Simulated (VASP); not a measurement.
Calculation: PBE GGA with D3 dispersion (Becke-Johnson damping), VASP's PBE PAW potentials (set 64) (plane waves; VASP).

VASP ran on this input.

### KPOINTS
```
K-points
0
G
5 5 1
```

INCAR:
```
SYSTEM = WS2 slab of WS2/Ni
PREC = Normal; ENCUT = 350; LREAL = Auto
LASPH = .TRUE.; SYMPREC = 1E-4
EDIFF = 1E-5; NELM = 100; NELMIN = 4
ALGO = Normal; LMAXMIX = 6
ISMEAR = 0; SIGMA = 0.05
GGA = PE; IVDW = 12
IBRION = 2; NSW = 70; ISIF = 2
EDIFFG = -0.03
LWAVE = .TRUE.; LCHARG = .FALSE.
DIPOL = 0.5 0.5 0.5
LDIPOL = .TRUE.; IDIPOL = 3
```

File POSCAR:
```
WS2 slab of WS2/Ni
1
    6.3000000000     0.0000000000     0.0000000000
   -3.1500000000     5.4559600000     0.0000000000
    0.0000000000     0.0000000000    18.1539200000
W S
4 8
Direct
  0.3333330000   0.1666670000   0.5000000000
  0.3333330000   0.6666670000   0.5000000000
  0.8333330000   0.1666670000   0.5000000000
  0.8333330000   0.6666670000   0.5000000000
  0.1666670000   0.3333330000   0.5868660000
  0.1666670000   0.3333330000   0.4131340000
  0.1666670000   0.8333330000   0.5868660000
  0.1666670000   0.8333330000   0.4131340000
  0.6666670000   0.3333330000   0.5868660000
  0.6666670000   0.3333330000   0.4131340000
  0.6666670000   0.8333330000   0.5868660000
  0.6666670000   0.8333330000   0.4131340000
```

POTCAR, in this order: W S (PBE.64 set). Program: vasp_std.

The resulting files:

OUTCAR:
```
 ion  position               nearest neighbor table
   1  0.333  0.167  0.500-   5 2.41   6 2.41   7 2.41   8 2.41   9 2.41  10 2.41   2 3.15   4 3.15
                             2 3.15   4 3.15   3 3.15   3 3.15
   2  0.333  0.667  0.500-   7 2.41   8 2.41   5 2.41   6 2.41  11 2.41  12 2.41   1 3.15   3 3.15
                             1 3.15   3 3.15   4 3.15   4 3.15
   3  0.833  0.167  0.500-   9 2.41  10 2.41  11 2.41  12 2.41   5 2.41   6 2.41   2 3.15   4 3.15
                             4 3.15   2 3.15   1 3.15   1 3.15
   4  0.833  0.667  0.500-  11 2.41  12 2.41   9 2.41  10 2.41   7 2.41   8 2.41   1 3.15   3 3.15
                             3 3.15   1 3.15   2 3.15   2 3.15
   5  0.167  0.333  0.587-   1 2.41   2 2.41   3 2.41
   6  0.167  0.333  0.413-   1 2.41   2 2.41   3 2.41
   7  0.167  0.833  0.587-   2 2.41   1 2.41   4 2.41
   8  0.167  0.833  0.413-   2 2.41   1 2.41   4 2.41
   9  0.667  0.333  0.587-   3 2.41   4 2.41   1 2.41
  10  0.667  0.333  0.413-   3 2.41   4 2.41   1 2.41
  11  0.667  0.833  0.587-   4 2.41   3 2.41   2 2.41
  12  0.667  0.833  0.413-   4 2.41   3 2.41   2 2.41
  LATTYP: Found a hexagonal cell.
 ALAT       =     6.3000000000
 C/A-ratio  =     2.8815746032
 Subroutine PRICEL returns following result:
  LATTYP: Found a hexagonal cell.
 ALAT       =     3.1500000000
 C/A-ratio  =     5.7631492063
 Subroutine GETGRP returns: Found 12 space group operations
The static configuration has the point symmetry D_3h.
The dynamic configuration has the point symmetry D_3h.
 Subroutine INISYM returns: Found 12 space group operations
 Subroutine IBZKPT returns following result:
 Found      5 irreducible k-points:

 Following reciprocal coordinates:
            Coordinates               Weight
  0.000000  0.000000  0.000000      1.000000
  0.200000  0.000000  0.000000      6.000000
  0.400000  0.000000  0.000000      6.000000
  0.200000  0.200000  0.000000      6.000000
  0.400000  0.200000  0.000000      6.000000
   k-points           NKPTS =      5   k-points in BZ     NKDIM =      5   number of bands    NBANDS=     43
   number of dos      NEDOS =    301   number of ions     NIONS =     12
   total plane-waves  NPLWV =  75600
   dimension x,y,z NGX =    30 NGY =   30 NGZ =   84
   dimension x,y,z NGXF=    60 NGYF=   60 NGZF=  168
   ions per type =               4   8
   PREC   = normal    normal or accurate (medium, high low for compatibility)
   ISTART =      0    job   : 0-new  1-cont  2-samecut
   ICHARG =      2    charge: 1-file 2-atom 10-const
   ISPIN  =      1    spin polarized calculation?
   LNONCOLLINEAR =      F non collinear calculations
   LSORBIT =      F    spin-orbit coupling
   INIWAV =      1    electr: 0-lowe 1-rand  2-diag
   ENCUT  =  350.0 eV  25.72 Ry    5.07 a.u.   9.61  9.61 27.69*2*pi/ulx,y,z
   NELM   =    100;   NELMIN=  4; NELMDL= -5     # of ELM steps
   EDIFF  = 0.1E-04   stopping-criterion for ELM
   LREAL  =      T    real-space projection
   NLSPLINE    = F    spline interpolate recip. space projectors
   LMAXMIX     =    6 max onsite mixed and CHGCAR
   VOSKOWN=      0    Vosko Wilk Nusair interpolation
   EDIFFG = -.3E-01   stopping-criterion for IOM
   NSW    =     70    number of steps for IOM
   NBLOCK =      1;   KBLOCK =     70    inner block; outer block
   IBRION =      2    ionic relax: 0-MD 1-quasi-New 2-CG
   NFREE  =      1    steps in history (QN), initial steepest desc. (CG)
   ISIF   =      2    stress and relaxation
   ISYM   =      2    0-nonsym 1-usesym 2-fastsym
   TEIN   =    0.0    initial temperature
   TEBEG  =    0.0;   TEEND  =   0.0 temperature during run
   SMASS  =  -3.00    Nose mass-parameter (am)
   PSTRESS=    0.0 pullay stress
   NELECT =      72.0000    total number of electrons
   EFERMI =   0.00;   METHOD = LEGACY
   ISMEAR =     0;   SIGMA  =   0.05  broadening in eV -4-tet -1-fermi 0-gaus
   IALGO  =     38    algorithm
   LDIAG  =      T    sub-space diagonalisation (order eigenvalues)
   IMIX   =      4    mixing-type and parameters
...
```

**OSZICAR**
```
       N       E                     dE             d eps       ncg     rms          rms(c)
DAV:   1     0.506501464641E+03    0.50650E+03   -0.21700E+04   430   0.948E+02
DAV:   2    -0.276949036781E+02   -0.53420E+03   -0.52550E+03   652   0.233E+02
DAV:   3    -0.982317954862E+02   -0.70537E+02   -0.70246E+02   484   0.968E+01
DAV:   4    -0.100502170679E+03   -0.22704E+01   -0.22630E+01   625   0.196E+01
DAV:   5    -0.100558210523E+03   -0.56040E-01   -0.55987E-01   652   0.278E+00    0.577E+01
DAV:   6    -0.956942683466E+02    0.48639E+01   -0.27536E+01   622   0.182E+01    0.268E+01
DAV:   7    -0.950911510072E+02    0.60312E+00   -0.79699E+00   588   0.116E+01    0.123E+01
DAV:   8    -0.948490148652E+02    0.24214E+00   -0.10699E+00   604   0.457E+00    0.199E+00
DAV:   9    -0.948345777920E+02    0.14437E-01   -0.18836E-01   684   0.165E+00    0.707E-01
DAV:  10    -0.948289103142E+02    0.56675E-02   -0.43544E-02   636   0.831E-01    0.753E-01
DAV:  11    -0.948279675597E+02    0.94275E-03   -0.12776E-02   628   0.458E-01    0.178E-01
DAV:  12    -0.948266997574E+02    0.12678E-02   -0.52645E-03   596   0.279E-01    0.128E-01
DAV:  13    -0.948268658758E+02   -0.16612E-03   -0.81994E-04   636   0.997E-02    0.549E-02
DAV:  14    -0.948272315900E+02   -0.36571E-03   -0.71856E-05   492   0.380E-02    0.361E-02
DAV:  15    -0.948274280299E+02   -0.19644E-03   -0.82371E-05   476   0.256E-02    0.397E-02
DAV:  16    -0.948275771723E+02   -0.14914E-03   -0.50508E-05   484   0.243E-02    0.183E-02
DAV:  17    -0.948276684738E+02   -0.91302E-04   -0.12326E-05   396   0.127E-02    0.171E-02
DAV:  18    -0.948277610094E+02   -0.92536E-04   -0.58367E-06   364   0.805E-03    0.112E-02
DAV:  19    -0.948278171327E+02   -0.56123E-04   -0.21550E-06   348   0.441E-03    0.511E-03
DAV:  20    -0.948278692042E+02   -0.52072E-04   -0.35838E-06   364   0.372E-03    0.482E-03
DAV:  21    -0.948278850311E+02   -0.15827E-04   -0.14379E-06   340   0.372E-03    0.354E-03
DAV:  22    -0.948278894550E+02   -0.44239E-05   -0.49752E-07   308   0.264E-03
   1 F= -.98577470E+02 E0= -.98577470E+02  d E =-.985775E+02
```

OUTCAR:
```
------------------------ aborting loop because EDIFF is reached ----------------------------------------
 Edisp (eV)   -3.74958
  FORCE on cell =-STRESS in cart. coord.  units (eV):
  Direction    XX          YY          ZZ          XY          YZ          ZX
  --------------------------------------------------------------------------------------
  Total       0.25553     0.25553    -0.41784     0.00000     0.00000    -0.00000
  in kB       0.65611     0.65611    -1.07286     0.00000     0.00000    -0.00000
  external pressure =        0.08 kB  Pullay stress =        0.00 kB
  volume of cell :      624.00
      direct lattice vectors                 reciprocal lattice vectors
     6.300000000  0.000000000  0.000000000     0.158730159  0.091642901  0.000000000
    -3.150000000  5.455960000  0.000000000     0.000000000  0.183285801  0.000000000
     0.000000000  0.000000000 18.153920000     0.000000000  0.000000000  0.055084522
 POSITION                                       TOTAL-FORCE (eV/Angst)
 -----------------------------------------------------------------------------------
      1.57500      0.90933      9.07696         0.000000     -0.000000      0.000000
     -0.00000      3.63731      9.07696        -0.000000     -0.000000      0.000000
      4.72500      0.90933      9.07696        -0.000000     -0.000000      0.000000
      3.15000      3.63731      9.07696        -0.000000     -0.000000      0.000000
      0.00000      1.81865     10.65392        -0.000000      0.000000      0.001763
      0.00000      1.81865      7.50000        -0.000000      0.000000     -0.001763
     -1.57500      4.54663     10.65392        -0.000000      0.000000      0.001763
     -1.57500      4.54663      7.50000        -0.000000      0.000000     -0.001763
      3.15000      1.81865     10.65392         0.000000      0.000000      0.001763
      3.15000      1.81865      7.50000        -0.000000      0.000000     -0.001763
      1.57500      4.54663     10.65392         0.000000     -0.000000      0.001763
      1.57500      4.54663      7.50000         0.000000      0.000000     -0.001763
 -----------------------------------------------------------------------------------
    total drift:                               -0.013442      0.007761      0.000000
  FREE ENERGIE OF THE ION-ELECTRON SYSTEM (eV)
  ---------------------------------------------------
  free  energy   TOTEN  =       -98.5774702509 eV

  energy  without entropy=      -98.5774702509  energy(sigma->0) =      -98.57747025

 reached required accuracy - stopping structural energy minimisation
```
(Selected blocks of OUTCAR.)

File OUTCAR:
```
 val. band max:       -1.9118450820   @ k =   0.4000   0.2000   0.0000

 cond. band min:       0.3085605194   @ k =   0.4000   0.2000   0.0000


 Fermi energy:        -1.6511934258

 k-point     1 :       0.0000    0.0000    0.0000
  band No.  band energies     occupation
      1     -16.6085      2.00000
      2     -15.0431      2.00000
      3     -14.4276      2.00000
      4     -14.4276      2.00000
      5     -14.4276      2.00000
      6     -14.1756      2.00000
      7     -14.1755      2.00000
      8     -14.1755      2.00000
      9      -8.3369      2.00000
     10      -8.3369      2.00000
     11      -8.3369      2.00000
     12      -8.2260      2.00000
     13      -7.0228      2.00000
     14      -7.0228      2.00000
     15      -7.0228      2.00000
     16      -6.2552      2.00000
     17      -6.2552      2.00000
     18      -6.2551      2.00000
     19      -5.1560      2.00000
     20      -5.1560      2.00000
     21      -5.1560      2.00000
     22      -4.5649      2.00000
     23      -4.5649      2.00000
     24      -3.9912      2.00000
     25      -3.9912      2.00000
     26      -3.9912      2.00000
     27      -3.9816      2.00000
     28      -3.3053      2.00000
     29      -3.3052      2.00000
     30      -2.9437      2.00000
     31      -2.9437      2.00000
     32      -2.9437      2.00000
     33      -2.7302      2.00000
     34      -2.7302      2.00000
     35      -2.7302      2.00000
     36      -1.9425      2.00000
     37       1.1915      0.00000
     38       1.1916      0.00000
     39       1.1941      0.00000
     40       1.2045      0.00000
     41       1.2046      0.00000
     42       1.3279      0.00000
     43       1.3282      0.00000

 k-point     2 :       0.2000    0.0000    0.0000
  band No.  band energies     occupation
      1     -16.4437      2.00000
      2     -14.9738      2.00000
      3     -14.7056      2.00000
      4     -14.4409      2.00000
      5     -14.4408      2.00000
...
```

Unless said otherwise, spin-orbit coupling is left out, though it shifts the bands of the heavy elements here.

The cell is a single layer of WS2 (from the 2H crystal) with vacuum, as a 2×2 supercell. The printed band edges are only those on the 5×5×1 mesh. It misses the K point, where the monolayer has its direct gap, so the gap read from them is clearly too wide.
